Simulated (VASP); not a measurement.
# From one sheet to two: 1T-HfS2 monolayer, part 3 of 9

Aim: relax 1T-HfS2 monolayer, place its levels against the vacuum, then find how two sheets stack and bind.

VASP 6.6.1, plane waves and PAW; the level of theory is named at each step.

So far. Step 2 (Relaxing the monolayer): The run ended after 6 ionic steps, 0.077 eV below its first step, once forces and stress met EDIFFG = -0.015. Step 3 (A second relaxation): The start already met the threshold, so nothing moved.

### Step 4. Vacuum level and density of states

Level of this step: r2SCAN with rVV10; plane waves and PAW (Hf, S) (VASP).

A static run writes the electrostatic potential without exchange and correlation (LVHAR), which is flat in the vacuum and gives the level to count from. The dipole correction cancels the field that unlike faces would set up across the vacuum.

Contents of INCAR:

```
SYSTEM = HfS2
PREC = Normal
ENCUT = 350
EDIFF = 1E-06
NELM = 120
ISMEAR = 0
SIGMA = 0.03
LREAL = .FALSE.
ALGO = Normal
METAGGA = R2SCAN
LUSE_VDW = .TRUE.
IVDW_NL = 2
BPARAM = 11.95
CPARAM = 0.0093
LASPH = .TRUE.
NBANDS = 14
LORBIT = 11
LWAVE = .FALSE.
LCHARG = .TRUE.
IDIPOL = 3
LDIPOL = .TRUE.
DIPOL = 0.5 0.5 0.5
LVHAR = .TRUE.
LVACPOTAV = .TRUE.
NEDOS = 1500
LELF = .TRUE.
```

Contents of POSCAR:

```
HfS2
1.0
    3.6158916081      0.0000000000      0.0000000000
   -1.8079458040      3.1314539899      0.0000000000
    0.0000000000      0.0000000000     22.0000000000
Hf S
1 2
Direct
    0.0000000000      0.0000000000      0.5000000000
    0.3333333333      0.6666666667      0.4348239514
    0.6666666667      0.3333333333      0.5651760486
```

Contents of KPOINTS:

```
Automatic mesh
0
Gamma
12 12 1
0 0 0
```

Contents of KPOINTS_OPT:

```
Line mode
14
Line-mode
Reciprocal
  0.00000000   0.00000000   0.00000000 GAMMA
  0.50000000   0.00000000   0.00000000 M

  0.50000000   0.00000000   0.00000000 M
  0.33333333   0.33333333   0.00000000 K

  0.33333333   0.33333333   0.00000000 K
  0.00000000   0.00000000   0.00000000 GAMMA
```

The projector-augmented-wave data sets are Hf and S (PBE family, release 64).

Launch:

```
$ mpirun -np 4 vasp_std
```

What it wrote:

```text
[banner, memory and clock lines left out]
running    4 mpi-ranks, on    1 nodes
 distrk:  each k-point on    4 cores,    1 groups
 distr:  one band on    1 cores,    4 groups

 POSCAR found type information on POSCAR HfS
 POSCAR found :  2 types and       3 ions
 [... a notice as in an earlier step ...]

 [... a notice as in an earlier step ...]

 LDA part: xc-table for (None), standard interpolation
|                                                                             |
|           W    W    AA    RRRRR   N    N  II  N    N   GGGG   !!!           |
|           W    W   A  A   R    R  NN   N  II  NN   N  G    G  !!!           |
|           W    W  A    A  R    R  N N  N  II  N N  N  G       !!!           |
|           W WW W  AAAAAA  RRRRR   N  N N  II  N  N N  G  GGG   !            |
|           WW  WW  A    A  R   R   N   NN  II  N   NN  G    G                |
|           W    W  A    A  R    R  N    N  II  N    N   GGGG   !!!           |
|                                                                             |
|     The number of bands has been changed from the values supplied in        |
|     The orbitals not found in the WAVECAR file will be initialized with     |
|     random numbers, which is usually adequate. For correlated               |
|     calculations, however, you should redo the groundstate calculation.     |
|     I found NBANDS = 14. Now, NBANDS = 16.                                  |
|                                                                             |

 POSCAR, INCAR and KPOINTS ok, starting setup
 FFT: planning ... GRIDC
 FFT: planning ... GRID_SOFT
 FFT: planning ... GRID
 WAVECAR not read
 entering main loop
       N       E                     dE             d eps       ncg     rms          rms(c)
Total rVV10 correction in eV:      0.5298908    21.8906531
DAV:   1     0.470246645959E+02    0.47025E+02   -0.40929E+03   608   0.520E+02
DAV:   2    -0.570159152813E+02   -0.10404E+03   -0.95882E+02  1040   0.127E+02
DAV:   3    -0.690956299847E+02   -0.12080E+02   -0.11958E+02   832   0.504E+01
DAV:   4    -0.693457608186E+02   -0.25013E+00   -0.24939E+00   880   0.891E+00
DAV:   5    -0.693521740682E+02   -0.64132E-02   -0.64114E-02   840   0.143E+00    0.145E+01
Total rVV10 correction in eV:      0.5400513    21.8916433
DAV:   6    -0.660011102555E+02    0.33511E+01   -0.26736E+00   816   0.931E+00    0.995E+00
Total rVV10 correction in eV:      0.5419589    21.8917050
DAV:   7    -0.659753144732E+02    0.25796E-01   -0.53763E-01   848   0.411E+00    0.278E+00
Total rVV10 correction in eV:      0.5427652    21.8920464
DAV:   8    -0.659847743322E+02   -0.94599E-02   -0.52853E-02   880   0.126E+00    0.157E+00
Total rVV10 correction in eV:      0.5441277    21.8921359
DAV:   9    -0.659865651285E+02   -0.17908E-02   -0.36460E-03   896   0.377E-01    0.643E-01
Total rVV10 correction in eV:      0.5450180    21.8921404
DAV:  10    -0.659872925191E+02   -0.72739E-03   -0.59243E-04   880   0.155E-01    0.338E-01
Total rVV10 correction in eV:      0.5463939    21.8920911
DAV:  11    -0.659882657112E+02   -0.97319E-03   -0.66211E-04   760   0.152E-01    0.506E-02
Total rVV10 correction in eV:      0.5469140    21.8919355
DAV:  12    -0.659886105076E+02   -0.34480E-03   -0.12306E-04   848   0.578E-02    0.691E-02
Total rVV10 correction in eV:      0.5477492    21.8915975
DAV:  13    -0.659891811137E+02   -0.57061E-03   -0.22322E-04   712   0.776E-02    0.241E-02
Total rVV10 correction in eV:      0.5481748    21.8913441
DAV:  14    -0.659895016964E+02   -0.32058E-03   -0.56446E-05   688   0.402E-02    0.364E-02
Total rVV10 correction in eV:      0.5484502    21.8910255
DAV:  15    -0.659897647810E+02   -0.26308E-03   -0.45161E-05   688   0.370E-02    0.208E-02
Total rVV10 correction in eV:      0.5485639    21.8908916
DAV:  16    -0.659898504822E+02   -0.85701E-04   -0.18240E-05   760   0.190E-02    0.795E-03
Total rVV10 correction in eV:      0.5485820    21.8907019
DAV:  17    -0.659899940096E+02   -0.14353E-03   -0.23341E-05   760   0.212E-02    0.612E-03
Total rVV10 correction in eV:      0.5485665    21.8906739
DAV:  18    -0.659900173911E+02   -0.23382E-04   -0.12541E-06   776   0.745E-03    0.527E-03
Total rVV10 correction in eV:      0.5485625    21.8906582
DAV:  19    -0.659900286051E+02   -0.11214E-04   -0.48206E-07   736   0.556E-03    0.396E-03
Total rVV10 correction in eV:      0.5485593    21.8906534
DAV:  20    -0.659900300219E+02   -0.14167E-05   -0.50420E-07   688   0.564E-03    0.394E-04
Total rVV10 correction in eV:      0.5485589    21.8906537
DAV:  21    -0.659900300752E+02   -0.53302E-07   -0.65613E-08   688   0.222E-03
|                                                                             |
|           W    W    AA    RRRRR   N    N  II  N    N   GGGG   !!!           |
|           W    W   A  A   R    R  NN   N  II  NN   N  G    G  !!!           |
|           W    W  A    A  R    R  N N  N  II  N N  N  G       !!!           |
|           W WW W  AAAAAA  RRRRR   N  N N  II  N  N N  G  GGG   !            |
|           WW  WW  A    A  R   R   N   NN  II  N   NN  G    G                |
|           W    W  A    A  R    R  N    N  II  N    N   GGGG   !!!           |
|                                                                             |
|     Did not find any points to average over, which means that no vacuum     |
|     field-free region was found. Please increase the size of  your cell     |
|     in the dimension of the dipole correction to obtain accurate            |
|     workfunction values.                                                    |
|                                                                             |

Total rVV10 correction in eV:      0.5485574    21.8906569
Total rVV10 correction in eV:      0.5485576    21.8906559
   1 F= -.65990030E+02 E0= -.65990030E+02  d E =-.826682E-11
 Start KPOINTS_OPT (optional k-point list driver)
k-point batch [1-19\42]
       N       E                     dE             ncg
DAV:   1    -0.593136777306E+03   -0.56141E+04      608
DAV:   2    -0.246852666044E+04   -0.18754E+04      912
DAV:   3    -0.269522874984E+04   -0.22670E+03      848
DAV:   4    -0.269978375766E+04   -0.45550E+01      880
DAV:   5    -0.269991310304E+04   -0.12935E+00      904
DAV:   6    -0.269991477532E+04   -0.16723E-02      896
DAV:   7    -0.269991481969E+04   -0.44376E-04      944
DAV:   8    -0.269991482011E+04   -0.41964E-06      744
[...]
k-point batch [39-42\42]
       N       E                     dE             ncg
DAV:   1     0.530680601338E+04   -0.20492E+03      128
DAV:   2     0.494304505047E+04   -0.36376E+03      232
DAV:   3     0.489517613232E+04   -0.47869E+02      184
DAV:   4     0.489435548585E+04   -0.82065E+00      184
DAV:   5     0.489432303927E+04   -0.32447E-01      176
DAV:   6     0.489432277184E+04   -0.26743E-03      192
DAV:   7     0.489432276352E+04   -0.83208E-05      184
DAV:   8     0.489432276342E+04   -0.98456E-07      152
```

Wall time 58 s (4 MPI ranks of Intel Xeon Platinum 8488C (Sapphire Rapids), shared host); peak memory 0.77 GiB.

Parts of OUTCAR (step 4):

```text
The static configuration has the point symmetry D_3d.

 Found     19 irreducible k-points:

   k-points           NKPTS =     19   k-points in BZ     NKDIM =     19   number of bands    NBANDS=     16

   NELECT =      16.0000    total number of electrons

 E-fermi :  -3.9574

 k-point     1 :       0.0000    0.0000    0.0000
  band No.  band energies     occupation
    ...
      4      -6.8633      2.00000
      5      -6.8633      2.00000
      6      -4.9860      2.00000
      7      -4.0817      2.00000
      8      -4.0817      2.00000
      9      -1.7130      0.00000
     10      -1.7130      0.00000
     11      -0.8497      0.00000
     12       2.0629      0.00000
     13       2.0629      0.00000
    ...

 k-point     2 :       0.0833    0.0000    0.0000
  band No.  band energies     occupation
    ...
      4      -7.0399      2.00000
      5      -6.8209      2.00000
      6      -4.8105      2.00000
      7      -4.5851      2.00000
      8      -4.2821      2.00000
      9      -1.6745      0.00000
     10      -1.4524      0.00000
     11      -0.7092      0.00000
     12       1.6426      0.00000
     13       2.0059      0.00000
    ...

  Total        0.0398356      0.0398356      0.0129550      0.0000000      0.0000000     -0.0000000
  in kB        0.2562110      0.2562110      0.0833231      0.0000000      0.0000000     -0.0000000
  external PRESSURE =       0.1985817 kB  Pullay stress =       0.0000000 kB

 POSITION                                       TOTAL-FORCE (eV/Angst)
 -----------------------------------------------------------------------------------
      0.00000      0.00000     11.00000        -0.000000      0.000000      0.000000
     -0.00000      2.08764      9.56613         0.000000      0.000000     -0.011546
      1.80795      1.04382     12.43387        -0.000000     -0.000000      0.011546
 -----------------------------------------------------------------------------------
    total drift:                                0.000000      0.000000     -0.000000

  FREE ENERGIE OF THE ION-ELECTRON SYSTEM (eV)
  ---------------------------------------------------
  free  energy   TOTEN  =       -65.9900300752 eV

  energy  without entropy=      -65.9900300752  energy(sigma->0) =      -65.99003008

 vacuum level on the upper side and lower side of the slab         2.607         2.607

[... 10 parts as in an earlier step ...]

[... 4 further parts left out ...]
```

Numbers from this step:

* Fermi energy: -3.957 eV
* least gap on mesh and path: 1.591 eV
* least direct gap on mesh and path: 2.369 eV
* vacuum levels: 2.607, 2.607 eV
* ionisation potentials of the upper and lower face: 6.689, 6.689 eV
* electron affinities of the upper and lower face: 5.097, 5.097 eV

The electronic bands at the labelled points (eV, zero at the valence-band top; v1 is the highest filled band, c1 the lowest empty one):

| point | v4 | v3 | v2 | v1 | c1 | c2 | c3 | c4 |
| --- | --- | --- | --- | --- | --- | --- | --- | --- |
| Γ | -2.78 | -0.90 | 0.00 | 0.00 | 2.37 | 2.37 | 3.23 | 6.14 |
| 0.54 of the way | -2.59 | -2.52 | -0.97 | -0.59 | 1.95 | 3.82 | 4.18 | 5.61 |
| M | -2.55 | -2.35 | -1.33 | -1.12 | 1.59 | 4.51 | 4.63 | 6.67 |
| 0.54 of the way | -2.53 | -2.30 | -1.99 | -1.43 | 2.52 | 4.25 | 4.33 | 5.99 |
| K | -3.55 | -1.93 | -1.93 | -1.83 | 3.16 | 4.05 | 4.05 | 6.30 |
| 0.54 of the way | -2.82 | -2.15 | -1.46 | -0.50 | 2.76 | 2.96 | 4.44 | 5.44 |
| Γ | -2.78 | -0.90 | 0.00 | 0.00 | 2.37 | 2.37 | 3.23 | 6.14 |

Of the projections kept (Hf, S), the largest for each band there; the rest of the weight can lie on other orbitals:

| point | v4 | v3 | v2 | v1 | c1 | c2 | c3 | c4 |
| --- | --- | --- | --- | --- | --- | --- | --- | --- |
| Γ | Hf 0.54 | S 0.97 | S 0.93 | S 0.93 | Hf 0.99 | Hf 0.99 | Hf 0.88 | Hf 0.64 |
| M | S 0.52 | S 0.60 | S 0.86 | S 0.82 | Hf 0.85 | Hf 1.00 | Hf 0.98 | Hf 0.74 |
| K | S 0.58 | S 0.68 | S 0.68 | S 0.77 | Hf 0.99 | Hf 0.83 | Hf 0.83 | Hf 0.87 |
| Γ | Hf 0.54 | S 0.97 | S 0.93 | S 0.93 | Hf 0.99 | Hf 0.99 | Hf 0.88 | Hf 0.64 |

Zero at the Fermi level. Table of planar average of the electrostatic potential by height:

| height (Å) | planar average of the electrostatic potential (eV) |
| --- | --- |
| 0 | 6.56 |
| 1 | 6.56 |
| 2 | 6.56 |
| 3 | 6.56 |
| 4 | 6.56 |
| 5 | 6.56 |
| 6 | 6.56 |
| 7 | 6.55 |
| 8 | 6.29 |
| 9 | -0.660 |
| 10 | -7.60 |
| 11 | -6.75 |
| 12 | -7.60 |
| 13 | -0.660 |
| 14 | 6.29 |
| 15 | 6.55 |
| 16 | 6.56 |
| 17 | 6.56 |
| 18 | 6.56 |
| 19 | 6.56 |
| 20 | 6.56 |
| 21 | 6.56 |

Density of states in the PAW spheres, an atom over height of the layer and energy from the Fermi level.

Values in states/eV, 22 rows by 3 columns, each cell a mean:
```
0.00 0.00 0.00
0.02 0.00 0.02
0.22 0.05 0.22
0.60 0.20 0.60
0.71 0.38 0.71
0.69 0.44 0.69
0.41 0.38 0.41
0.81 0.91 0.81
0.99 1.56 0.99
0.34 0.51 0.34
0.76 1.03 0.76
0.40 0.56 0.40
0.27 0.40 0.27
0.18 0.30 0.18
0.05 0.09 0.05
0.00 0.00 0.00
0.00 0.00 0.00
0.00 0.00 0.00
0.00 0.00 0.00
0.00 0.00 0.00
0.00 0.00 0.00
0.00 0.00 0.00
```
Columns: height of the layer (Å) from 9.6 to 12.4; rows upwards: energy from the Fermi level (eV) from -7.9 to 0.5.

Valence density in the ca plane at fractional y = 0.000, with atoms of Hf within 0.2 Å of it. It is the smooth field of the valence electrons, not physical close to the nuclei.

Ten even steps from '0' (0.00 e/Å³) to '9' (0.41 e/Å³), each cell a mean:
```
00000000000000000001123444321100000000000000
00000000000000000012345444443210000000000000
00000000000000000124665434566421000000000000
00000000000000000136986434699631000000000000
00000000000000000147996434799741000000000000
00000000000000000135776434687531000000000000
00000000000000000013455434554310000000000000
00000000000000000001234444432100000000000000
00000000000000000001123343321100000000000000
```
Columns run along c (16.0 Å, from fractional 0.10 to 0.83 of the cell), rows up along a (3.6 Å). Atoms in or near the plane, at fractional coordinates: Hf at (0.50, 0.00).

ELF in the ca plane at fractional y = 0.000, with atoms of Hf within 0.2 Å of it. It is the smooth field of the valence electrons, not physical close to the nuclei.

Values, 5 rows by 16 columns, each cell a mean:
```
0.00 0.00 0.00 0.00 0.00 0.01 0.08 0.19 0.05 0.07 0.19 0.06 0.00 0.00 0.00 0.00
0.00 0.00 0.00 0.00 0.00 0.07 0.45 0.70 0.31 0.40 0.69 0.38 0.04 0.04 0.00 0.00
0.00 0.00 0.00 0.01 0.08 0.13 0.62 0.79 0.45 0.54 0.78 0.55 0.09 0.08 0.00 0.00
0.00 0.00 0.00 0.00 0.03 0.04 0.33 0.59 0.22 0.30 0.58 0.27 0.02 0.00 0.00 0.00
0.00 0.00 0.00 0.00 0.00 0.00 0.04 0.09 0.02 0.03 0.09 0.03 0.00 0.00 0.00 0.00
```
Columns run along c (16.0 Å, from fractional 0.10 to 0.83 of the cell), rows up along a (3.6 Å). Atoms in or near the plane, at fractional coordinates: Hf at (0.50, 0.00).

The map of layer states is cut here 0.5 eV above the Fermi level, so it leaves out the states above that.

The vacuum level lies 6.69 eV above the highest filled level at the upper face; both faces agree, as the slab has next to no dipole.

The program found no field-free point at its default tolerance, but its printed level agrees with the flat part of the planar average.

(Continued in part 4 of 9.)

[Lines on the potential files, build, host, timing and source positions are cut from VASP's logs without a mark.]

[Logs are printed without paths, hosts, clocks, repeated set-up lines and the standing remarks that a program may print on its own settings, such as how far it seeks lower states.]

[Hosts, paths, dates, database ids (printed as entryN), source tags and the programs' standing remarks are cut or masked in the printed files.]

[Runs that stopped without an error message from VASP are left out.]

[In band tables of VASP the shares of atoms and orbitals are scaled to a sum of 1 inside the atoms' spheres.]
